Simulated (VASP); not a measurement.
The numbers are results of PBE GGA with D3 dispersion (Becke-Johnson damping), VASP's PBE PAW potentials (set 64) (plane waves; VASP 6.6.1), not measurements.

The input files of a VASP run:

### KPOINTS
```
kpoints
0
G
6 6 4
0 0 0
```

### INCAR
```
ALGO=Normal
EDIFF=1E-6
EDIFFG=-0.02
ENCUT=520
GGA=PE
IBRION=2
ISIF=3
ISMEAR=0
IVDW=12
LASPH=.TRUE.
LCHARG=.FALSE.
LMAXMIX=4
LREAL=.FALSE.
LWAVE=.FALSE.
NELM=100
NSW=60
PREC=Accurate
SIGMA=0.05
SYSTEM=ZrS2
```

**POSCAR**
```
ZrS2
1
    1.8207964594    -3.1537119997     0.0000000000
    1.8207964594     3.1537119997    -0.0000000000
   -0.0000000000    -0.0000000000     5.7709206389
Zr S
1 2
Direct
  0.0000000000   0.0000000000   1.0000000000
  0.3333330000   0.6666670000   0.2522968732
  0.6666670000   0.3333330000   0.7477031268
```

POTCAR, in this order: Zr_sv S (PBE.64 set). Program: vasp_std.

What VASP printed:

OSZICAR:
```
       N       E                     dE             d eps       ncg     rms          rms(c)
DAV:   1     0.179573422938E+03    0.17957E+03   -0.12315E+04   768   0.139E+03
DAV:   2    -0.135287426383E+02   -0.19310E+03   -0.19032E+03  1016   0.316E+02
DAV:   3    -0.231222230171E+02   -0.95935E+01   -0.95805E+01  1368   0.682E+01
DAV:   4    -0.234319517579E+02   -0.30973E+00   -0.30965E+00  1096   0.934E+00
DAV:   5    -0.234358989492E+02   -0.39472E-02   -0.39471E-02  1264   0.107E+00    0.170E+01
DAV:   6    -0.214233960515E+02    0.20125E+01   -0.84794E+00   904   0.164E+01    0.854E+00
DAV:   7    -0.213645516700E+02    0.58844E-01   -0.64643E-01  1176   0.488E+00    0.382E+00
DAV:   8    -0.213701193570E+02   -0.55677E-02   -0.83652E-02  1056   0.197E+00    0.813E-01
DAV:   9    -0.213708343251E+02   -0.71497E-03   -0.10414E-02  1024   0.741E-01    0.438E-01
DAV:  10    -0.213711178105E+02   -0.28349E-03   -0.17949E-03  1096   0.320E-01    0.176E-01
DAV:  11    -0.213710755097E+02    0.42301E-04   -0.18274E-04  1056   0.939E-02    0.513E-02
DAV:  12    -0.213711050529E+02   -0.29543E-04   -0.67357E-05   928   0.581E-02    0.276E-02
DAV:  13    -0.213711039647E+02    0.10882E-05   -0.24255E-06   872   0.930E-03    0.150E-02
DAV:  14    -0.213711042265E+02   -0.26188E-06   -0.18297E-06   952   0.777E-03
   1 F= -.22445839E+02 E0= -.22445839E+02  d E =-.224458E+02
       N       E                     dE             d eps       ncg     rms          rms(c)
DAV:   1    -0.213690097066E+02    0.20943E-02   -0.52341E-02   824   0.199E+00    0.324E-01
DAV:   2    -0.213679483022E+02    0.10614E-02   -0.37504E-03   896   0.569E-01    0.128E-01
DAV:   3    -0.213676868354E+02    0.26147E-03   -0.10157E-03  1144   0.223E-01    0.480E-02
DAV:   4    -0.213677038703E+02   -0.17035E-04   -0.64396E-05  1080   0.503E-02    0.321E-02
DAV:   5    -0.213677228241E+02   -0.18954E-04   -0.59663E-05  1240   0.407E-02    0.152E-02
DAV:   6    -0.213677264636E+02   -0.36394E-05   -0.37304E-06   952   0.141E-02    0.428E-03
DAV:   7    -0.213677270557E+02   -0.59216E-06   -0.26155E-07   528   0.454E-03
   2 F= -.22446099E+02 E0= -.22446099E+02  d E =-.260491E-03
       N       E                     dE             d eps       ncg     rms          rms(c)
DAV:   1    -0.213655030426E+02    0.22234E-02   -0.46452E-02   824   0.187E+00    0.306E-01
DAV:   2    -0.213645581703E+02    0.94487E-03   -0.33318E-03   864   0.537E-01    0.121E-01
DAV:   3    -0.213643261484E+02    0.23202E-03   -0.89741E-04  1144   0.210E-01    0.454E-02
DAV:   4    -0.213643413323E+02   -0.15184E-04   -0.58118E-05  1128   0.475E-02    0.305E-02
DAV:   5    -0.213643587064E+02   -0.17374E-04   -0.52177E-05  1264   0.383E-02    0.140E-02
DAV:   6    -0.213643618903E+02   -0.31838E-05   -0.33069E-06   888   0.134E-02    0.384E-03
DAV:   7    -0.213643624472E+02   -0.55691E-06   -0.25040E-07   456   0.441E-03
   3 F= -.22446173E+02 E0= -.22446173E+02  d E =-.334512E-03
       N       E                     dE             d eps       ncg     rms          rms(c)
DAV:   1    -0.213639219782E+02    0.43991E-03   -0.41715E-03   776   0.457E-01    0.536E-02
DAV:   2    -0.213638896905E+02    0.32288E-04   -0.25930E-04   864   0.128E-01    0.284E-02
DAV:   3    -0.213638820710E+02    0.76195E-05   -0.17263E-05  1144   0.287E-02    0.150E-02
DAV:   4    -0.213638807938E+02    0.12772E-05   -0.78590E-06  1040   0.166E-02    0.688E-03
DAV:   5    -0.213638815698E+02   -0.77601E-06   -0.87671E-07   504   0.675E-03
   4 F= -.22446275E+02 E0= -.22446275E+02  d E =-.102263E-03
       N       E                     dE             d eps       ncg     rms          rms(c)
DAV:   1    -0.213627496220E+02    0.11312E-02   -0.37434E-02   776   0.137E+00    0.160E-01
DAV:   2    -0.213624698306E+02    0.27979E-03   -0.23018E-03   832   0.383E-01    0.845E-02
DAV:   3    -0.213624047173E+02    0.65113E-04   -0.15619E-04  1160   0.864E-02    0.444E-02
DAV:   4    -0.213623920858E+02    0.12632E-04   -0.69672E-05  1112   0.492E-02    0.204E-02
DAV:   5    -0.213623956230E+02   -0.35371E-05   -0.11195E-05  1240   0.201E-02    0.128E-02
DAV:   6    -0.213623981941E+02   -0.25712E-05   -0.15933E-06   584   0.995E-03    0.181E-03
DAV:   7    -0.213623983966E+02   -0.20242E-06   -0.57056E-07   424   0.534E-03
   5 F= -.22446545E+02 E0= -.22446545E+02  d E =-.371769E-03
       N       E                     dE             d eps       ncg     rms          rms(c)
DAV:   1    -0.213606531262E+02    0.17451E-02   -0.15012E-01   776   0.274E+00    0.319E-01
DAV:   2    -0.213595280902E+02    0.11250E-02   -0.92829E-03   832   0.768E-01    0.169E-01
DAV:   3    -0.213592691372E+02    0.25895E-03   -0.63319E-04  1144   0.174E-01    0.877E-02
DAV:   4    -0.213592180290E+02    0.51108E-04   -0.27382E-04  1112   0.976E-02    0.409E-02
DAV:   5    -0.213592285544E+02   -0.10525E-04   -0.44997E-05  1240   0.402E-02    0.256E-02
DAV:   6    -0.213592354101E+02   -0.68557E-05   -0.80026E-06  1168   0.200E-02    0.377E-03
DAV:   7    -0.213592358657E+02   -0.45562E-06   -0.13560E-06   472   0.718E-03
   6 F= -.22446902E+02 E0= -.22446902E+02  d E =-.728918E-03
       N       E                     dE             d eps       ncg     rms          rms(c)
DAV:   1    -0.213578087917E+02    0.14266E-02   -0.60173E-01   776   0.549E+00    0.632E-01
DAV:   2    -0.213532833299E+02    0.45255E-02   -0.37090E-02   832   0.154E+00    0.335E-01
DAV:   3    -0.213522476333E+02    0.10357E-02   -0.26096E-03  1152   0.352E-01    0.171E-01
DAV:   4    -0.213520523416E+02    0.19529E-03   -0.10367E-03  1112   0.190E-01    0.822E-02
DAV:   5    -0.213520869971E+02   -0.34656E-04   -0.18892E-04  1216   0.826E-02    0.515E-02
DAV:   6    -0.213521070918E+02   -0.20095E-04   -0.33310E-05  1192   0.406E-02    0.784E-03
DAV:   7    -0.213521082821E+02   -0.11903E-05   -0.61912E-06  1056   0.141E-02    0.354E-03
DAV:   8    -0.213521085043E+02   -0.22224E-06   -0.55126E-07   432   0.628E-03
   7 F= -.22446871E+02 E0= -.22446871E+02  d E =-.697917E-03
       N       E                     dE             d eps       ncg     rms          rms(c)
DAV:   1    -0.213575077972E+02   -0.53995E-02   -0.16490E-01   776   0.288E+00    0.342E-01
DAV:   2    -0.213563192734E+02    0.11885E-02   -0.10310E-02   832   0.811E-01    0.184E-01
DAV:   3    -0.213560417814E+02    0.27749E-03   -0.65216E-04  1160   0.178E-01    0.969E-02
DAV:   4    -0.213559744037E+02    0.67378E-04   -0.33511E-04  1104   0.108E-01    0.426E-02
DAV:   5    -0.213559783748E+02   -0.39711E-05   -0.44965E-05  1216   0.403E-02    0.265E-02
DAV:   6    -0.213559786963E+02   -0.32145E-06   -0.83882E-06  1176   0.203E-02
   8 F= -.22447014E+02 E0= -.22447014E+02  d E =-.840968E-03
       N       E                     dE             d eps       ncg     rms          rms(c)
DAV:   1    -0.213564976260E+02   -0.51925E-03   -0.28455E-03   776   0.379E-01    0.442E-02
DAV:   2    -0.213564774190E+02    0.20207E-04   -0.17573E-04   840   0.106E-01    0.229E-02
DAV:   3    -0.213564730456E+02    0.43733E-05   -0.11988E-05  1160   0.239E-02    0.120E-02
DAV:   4    -0.213564718842E+02    0.11614E-05   -0.52259E-06   936   0.136E-02    0.567E-03
DAV:   5    -0.213564714870E+02    0.39720E-06   -0.62562E-07   448   0.583E-03
   9 F= -.22447012E+02 E0= -.22447012E+02  d E =-.838603E-03
       N       E                     dE             d eps       ncg     rms          rms(c)
DAV:   1    -0.213562959880E+02    0.17590E-03   -0.39755E-04   776   0.140E-01    0.168E-02
DAV:   2    -0.213562924957E+02    0.34923E-05   -0.26541E-05   832   0.410E-02    0.926E-03
DAV:   3    -0.213562916008E+02    0.89489E-06   -0.14097E-06   568   0.906E-03
  10 F= -.22447012E+02 E0= -.22447012E+02  d E =-.839208E-03
```

File OUTCAR:
```
------------------------ aborting loop because EDIFF is reached ----------------------------------------
 Edisp (eV)   -1.09072
  FORCE on cell =-STRESS in cart. coord.  units (eV):
  Direction    XX          YY          ZZ          XY          YZ          ZX
  --------------------------------------------------------------------------------------
  Total       0.04977     0.04977    -0.02711     0.00000    -0.00000     0.00000
  in kB       1.21893     1.21893    -0.66396     0.00000    -0.00000     0.00000
  external pressure =        0.59 kB  Pullay stress =        0.00 kB
  volume of cell :       65.41
      direct lattice vectors                 reciprocal lattice vectors
     1.817244287 -3.147559457  0.000000000     0.275141875 -0.158853234  0.000000000
     1.817244287  3.147559457 -0.000000000     0.275141875  0.158853234  0.000000000
    -0.000000000 -0.000000000  5.718029369     0.000000000  0.000000000  0.174885426
 POSITION                                       TOTAL-FORCE (eV/Angst)
 -----------------------------------------------------------------------------------
      0.00000      0.00000      0.00000         0.000000      0.000000      0.000000
      1.81724      1.04919      1.46010        -0.000000      0.000000      0.001107
      1.81724     -1.04919      4.25793         0.000000     -0.000000     -0.001107
 -----------------------------------------------------------------------------------
    total drift:                                0.000000     -0.000000      0.000000
  FREE ENERGIE OF THE ION-ELECTRON SYSTEM (eV)
  ---------------------------------------------------
  free  energy   TOTEN  =       -22.4470122459 eV

  energy  without entropy=      -22.4470122459  energy(sigma->0) =      -22.44701225

 reached required accuracy - stopping structural energy minimisation
```
(Selected blocks of OUTCAR.)

CONTCAR:
```
ZrS2
   1.00000000000000
     1.8172442874667074   -3.1475594573064649    0.0000000000000000
     1.8172442874667074    3.1475594573064649   -0.0000000000000000
    -0.0000000000000000   -0.0000000000000000    5.7180293691851318
  Zr              S
     1     2
Direct
     0.0000000000000000    0.0000000000000000    0.0000000000000000
     0.3333330000000032    0.6666669999999968    0.2553507455218210
     0.6666669999999968    0.3333330000000032    0.7446492544781790
```

The compound is ZrS2 in the 1T layered structure. This run relaxes it. Symmetry was kept, so distortions that lower it aren't found. The start is the result of an earlier pass.
